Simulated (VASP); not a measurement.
# Lattice vibrations of KMgF3, part 2 of 5

Wanted: whether KMgF3 is dynamically stable, and its vibrational spectrum. The start is a cell from a database of measured crystal structures.

VASP 6.6.1; PBEsol; plane waves and PAW (K_pv, Mg, F).

So far. Step 2 (Relax the host): The run ended after 2 ionic steps, 0.001 eV below its first step, once forces and stress met EDIFFG = -0.02. The relaxed cell has a = 3.993 Å (conventional setting).

## (3) Tight relaxation

Force constants are second derivatives, so residual forces and stress must first be far smaller than in an ordinary relaxation. Mesh and cutoff differ from the relaxation before, which can move the cell too.

File INCAR:

```
SYSTEM = KMgF3
PREC = Accurate
ENCUT = 480
EDIFF = 1E-08
NELM = 120
ISMEAR = 0
SIGMA = 0.05
LREAL = .FALSE.
ALGO = Fast
GGA = PS
NBANDS = 21
LORBIT = 11
LWAVE = .FALSE.
LCHARG = .FALSE.
KPAR = 4
IBRION = 1
NSW = 30
ISIF = 3
EDIFFG = -0.002
POTIM = 0.4
```

File POSCAR:

```
KMgF3
1.0
    3.9932422192      0.0000000000      0.0000000000
    0.0000000000      3.9932422192      0.0000000000
    0.0000000000      0.0000000000      3.9932422192
K Mg F
1 1 3
Direct
    0.5000000000      0.5000000000      0.5000000000
    0.0000000000      0.0000000000      0.0000000000
    0.0000000000      0.0000000000      0.5000000000
    0.0000000000      0.5000000000      0.0000000000
    0.5000000000      0.0000000000      0.0000000000
```

File KPOINTS:

```
Automatic mesh
0
Gamma
7 7 7
0 0 0
```

Potentials, in the order of the species: K_pv, Mg and F (PBE family, release 64).

Run with:

```
$ mpirun -np 4 vasp_std
```

Log:

```text
[banner, memory and clock lines left out]
running    4 mpi-ranks, on    1 nodes
 distrk:  each k-point on    1 cores,    4 groups
 distr:  one band on    1 cores,    1 groups

 POSCAR found type information on POSCAR K MgF
 POSCAR found :  3 types and       5 ions
 [... a notice as in an earlier step ...]

 LDA part: xc-table for (Slater+PW92), standard interpolation
 POSCAR, INCAR and KPOINTS ok, starting setup
 FFT: planning ... GRIDC
 FFT: planning ... GRID_SOFT
 FFT: planning ... GRID
 WAVECAR not read
 entering main loop
       N       E                     dE             d eps       ncg     rms          rms(c)
DAV:   1     0.209356516525E+03    0.20936E+03   -0.14963E+04   864   0.128E+03
DAV:   2    -0.151774401045E+02   -0.22453E+03   -0.21633E+03  1080   0.323E+02
DAV:   3    -0.269604880354E+02   -0.11783E+02   -0.11760E+02  1030   0.774E+01
DAV:   4    -0.270406834870E+02   -0.80195E-01   -0.80185E-01   920   0.713E+00
DAV:   5    -0.270412708309E+02   -0.58734E-03   -0.58734E-03  1032   0.566E-01    0.804E+00
RMM:   6    -0.251994088609E+02    0.18419E+01   -0.61673E+00   840   0.154E+01    0.318E+00
RMM:   7    -0.251915533478E+02    0.78555E-02   -0.30516E-01   840   0.313E+00    0.229E+00
RMM:   8    -0.251845818975E+02    0.69715E-02   -0.95963E-02   840   0.298E+00    0.468E-01
RMM:   9    -0.251798256903E+02    0.47562E-02   -0.13337E-02   840   0.776E-01    0.144E-01
RMM:  10    -0.251805824343E+02   -0.75674E-03   -0.71907E-03   840   0.575E-01    0.154E-01
RMM:  11    -0.251801507656E+02    0.43167E-03   -0.10843E-03   840   0.229E-01    0.369E-02
RMM:  12    -0.251801522208E+02   -0.14552E-05   -0.21336E-04   840   0.108E-01    0.520E-03
RMM:  13    -0.251801553002E+02   -0.30794E-05   -0.13145E-05   840   0.295E-02    0.165E-03
RMM:  14    -0.251801554301E+02   -0.12987E-06   -0.12484E-06   841   0.861E-03    0.910E-04
RMM:  15    -0.251801554671E+02   -0.37009E-07   -0.36770E-07   854   0.442E-03    0.167E-03
RMM:  16    -0.251801554446E+02    0.22542E-07   -0.76966E-08   761   0.200E-03    0.995E-04
RMM:  17    -0.251801554275E+02    0.17099E-07   -0.86449E-08   763   0.197E-03    0.598E-05
RMM:  18    -0.251801554294E+02   -0.19772E-08   -0.54226E-09   537   0.520E-04
   1 F= -.25180155E+02 E0= -.25180155E+02  d E =-.251802E+02
 BRION: g(F)=  0.000E+00 g(S)=  0.824E-03
 bond charge predicted
       N       E                     dE             d eps       ncg     rms          rms(c)
DAV:   1    -0.251860621998E+02   -0.59068E-02   -0.94521E-02   930   0.260E+00    0.582E-01
RMM:   2    -0.251808224151E+02    0.52398E-02   -0.20874E-02   840   0.978E-01    0.985E-02
RMM:   3    -0.251807290689E+02    0.93346E-04   -0.97363E-04   840   0.230E-01    0.415E-02
RMM:   4    -0.251806579311E+02    0.71138E-04   -0.22015E-04   840   0.124E-01    0.270E-02
RMM:   5    -0.251806521952E+02    0.57359E-05   -0.16404E-05   840   0.330E-02    0.152E-02
RMM:   6    -0.251806535226E+02   -0.13275E-05   -0.25554E-05   840   0.343E-02    0.748E-03
RMM:   7    -0.251806523571E+02    0.11655E-05   -0.41048E-06   840   0.141E-02    0.164E-03
RMM:   8    -0.251806523876E+02   -0.30442E-07   -0.48505E-07   813   0.520E-03    0.405E-04
RMM:   9    -0.251806524038E+02   -0.16185E-07   -0.21927E-08   592   0.105E-03    0.159E-04
RMM:  10    -0.251806524125E+02   -0.86911E-08   -0.64922E-09   546   0.504E-04
   2 F= -.25180652E+02 E0= -.25180652E+02  d E =-.496983E-03
 BRION: g(F)=  0.376E-66 g(S)=  0.352E-04 retain N=  1 mean eig= 1.26
 eig:   1.260
 bond charge predicted
       N       E                     dE             d eps       ncg     rms          rms(c)
DAV:   1    -0.251810406677E+02   -0.38826E-03   -0.64285E-03   895   0.676E-01    0.152E-01
RMM:   2    -0.251806855500E+02    0.35512E-03   -0.14405E-03   840   0.256E-01    0.254E-02
RMM:   3    -0.251806792203E+02    0.63297E-05   -0.64880E-05   840   0.593E-02    0.108E-02
RMM:   4    -0.251806745263E+02    0.46940E-05   -0.14649E-05   840   0.320E-02    0.694E-03
RMM:   5    -0.251806742290E+02    0.29736E-06   -0.11248E-06   840   0.862E-03    0.382E-03
RMM:   6    -0.251806745637E+02   -0.33472E-06   -0.15979E-06   840   0.861E-03    0.187E-03
RMM:   7    -0.251806745163E+02    0.47425E-07   -0.26121E-07   790   0.357E-03    0.398E-04
RMM:   8    -0.251806745216E+02   -0.53469E-08   -0.31284E-08   665   0.130E-03
   3 F= -.25180675E+02 E0= -.25180675E+02  d E =-.221091E-04
 BRION: g(F)=  0.355E-65 g(S)=  0.166E-14 retain N=  1 mean eig= 1.26
 eig:   1.260
 reached required accuracy - stopping structural energy minimisation
```

It took 36 s on 4 MPI ranks of AMD EPYC 7R43, shared host; peak memory 0.65 GiB; 2.3 min of CPU time.

OUTCAR, selected parts (step 3):

```text
  LATTYP: Found a simple cubic cell.
 ALAT       =     3.9932422192

The static configuration has the point symmetry O_h .

 Found     20 irreducible k-points:

   k-points           NKPTS =     20   k-points in BZ     NKDIM =     20   number of bands    NBANDS=     21

   ENCUT  =  480.0 eV  35.28 Ry    5.94 a.u.   7.13  7.13  7.13*2*pi/ulx,y,z

   NELECT =      30.0000    total number of electrons

 E-fermi :  -2.7683

 k-point     1 :       0.0000    0.0000    0.0000
  band No.  band energies     occupation
    ...
     11      -3.5818      2.00000
     12      -3.5818      2.00000
     13      -3.2784      2.00000
     14      -3.2784      2.00000
     15      -3.2784      2.00000
     16       4.1680      0.00000
     17       7.0031      0.00000
     18       7.0031      0.00000
     19       9.2902      0.00000
     20       9.2902      0.00000
    ...

 k-point     2 :       0.1429    0.0000    0.0000
  band No.  band energies     occupation
    ...
     11      -3.6248      2.00000
     12      -3.6248      2.00000
     13      -3.4804      2.00000
     14      -3.3196      2.00000
     15      -3.3196      2.00000
     16       4.5323      0.00000
     17       7.1952      0.00000
     18       7.2284      0.00000
     19       9.3995      0.00000
     20       9.4083      0.00000
    ...

  Total        0.0000003      0.0000003      0.0000003      0.0000000      0.0000000     -0.0000000
  in kB        0.0000068      0.0000068      0.0000068      0.0000000      0.0000000     -0.0000000
  external PRESSURE =       0.0000068 kB  Pullay stress =       0.0000000 kB

  energy-cutoff  :      480.00
  volume of cell :       63.33
      direct lattice vectors                 reciprocal lattice vectors
     3.985917994  0.000000000 -0.000000000     0.250883235  0.000000000  0.000000000
    -0.000000000  3.985917994  0.000000000    -0.000000000  0.250883235 -0.000000000
    -0.000000000  0.000000000  3.985917994     0.000000000 -0.000000000  0.250883235

 POSITION                                       TOTAL-FORCE (eV/Angst)
 -----------------------------------------------------------------------------------
      1.99296      1.99296      1.99296         0.000000      0.000000      0.000000
     -0.00000     -0.00000     -0.00000        -0.000000     -0.000000      0.000000
     -0.00000      0.00000      1.99296        -0.000000      0.000000      0.000000
     -0.00000      1.99296      0.00000        -0.000000     -0.000000      0.000000
      1.99296      0.00000     -0.00000        -0.000000     -0.000000      0.000000
 -----------------------------------------------------------------------------------
    total drift:                                0.000000     -0.000000      0.000000

  FREE ENERGIE OF THE ION-ELECTRON SYSTEM (eV)
  ---------------------------------------------------
  free  energy   TOTEN  =       -25.1806745216 eV

  energy  without entropy=      -25.1806745216  energy(sigma->0) =      -25.18067452

 total charge
# of ion       s       p       d       tot
------------------------------------------
    1        0.070   6.121   0.086   6.277
    2        0.128   0.162   0.080   0.370
    3        1.734   4.396   0.000   6.130
    4        1.734   4.396   0.000   6.130
    5        1.734   4.396   0.000   6.130
--------------------------------------------------
tot          5.398  19.473   0.166  25.037

[... 3 parts as in an earlier step ...]

[... 7 further parts left out ...]
```

CONTCAR:

```
KMgF3
   1.00000000000000
     3.9859179942324512    0.0000000000000000   -0.0000000000000000
    -0.0000000000000000    3.9859179942324512    0.0000000000000000
    -0.0000000000000000    0.0000000000000000    3.9859179942324512
  K               Mg              F
     1     1     3
Direct
     0.5000000000000000    0.5000000000000000    0.5000000000000000
    -0.0000000000000000   -0.0000000000000000    0.0000000000000000
    -0.0000000000000000    0.0000000000000000    0.5000000000000000
    -0.0000000000000000    0.5000000000000000    0.0000000000000000
     0.5000000000000000   -0.0000000000000000    0.0000000000000000
```

Relaxation path:

| step | energy less that of the first step (eV) | largest force (eV/Å) | pressure (GPa) | volume (Å³) |
| --- | --- | --- | --- | --- |
| 1 | 0.0000 | 0.0000 | -0.47 | 63.68 |
| 2 | -0.0005 | 0.0000 | -0.10 | 63.40 |
| 3 | -0.0005 | 0.0000 | 0.00 | 63.33 |

| conventional cell, symmetrised | before | after | change |
| --- | --- | --- | --- |
| a (Å) | 3.993 | 3.986 | -0.2 % |
| b (Å) | 3.993 | 3.986 | -0.2 % |
| c (Å) | 3.993 | 3.986 | -0.2 % |
| volume (Å³/atom) | 12.74 | 12.67 | -0.5 % |

The relaxed structure:

```xyz
5
Lattice="3.9859 0.0000 0.0000 0.0000 3.9859 0.0000 0.0000 0.0000 3.9859" Properties=species:S:1:pos:R:3 pbc="T T T"
K     1.9930    1.9930    1.9930
Mg    0.0000    0.0000    0.0000
F     0.0000    0.0000    1.9930
F     0.0000    1.9930    0.0000
F     1.9930    0.0000    0.0000
```

Numbers from this step:

```
electronic cycles              : 36
Fermi energy                   : -2.768 eV
pressure                       : 6.80e-7 GPa
gap on the k-mesh              : 7.152 eV
least direct gap on the k-mesh : 7.446 eV
```

The run ended after 3 ionic steps, 0.001 eV below its first step, once forces and stress met EDIFFG = -0.002.

[end of part 2 of 5]

[Lines on the potential files, build, host, timing and source positions are cut from VASP's logs without a mark.]

[Logs are printed without paths, hosts, clocks, repeated set-up lines and the standing remarks that a program may print on its own settings, such as how far it seeks lower states.]

[Hosts, paths, dates, database ids (printed as entryN), source tags and the programs' standing remarks are cut or masked in the printed files.]

[Runs that stopped without an error message from VASP are left out.]
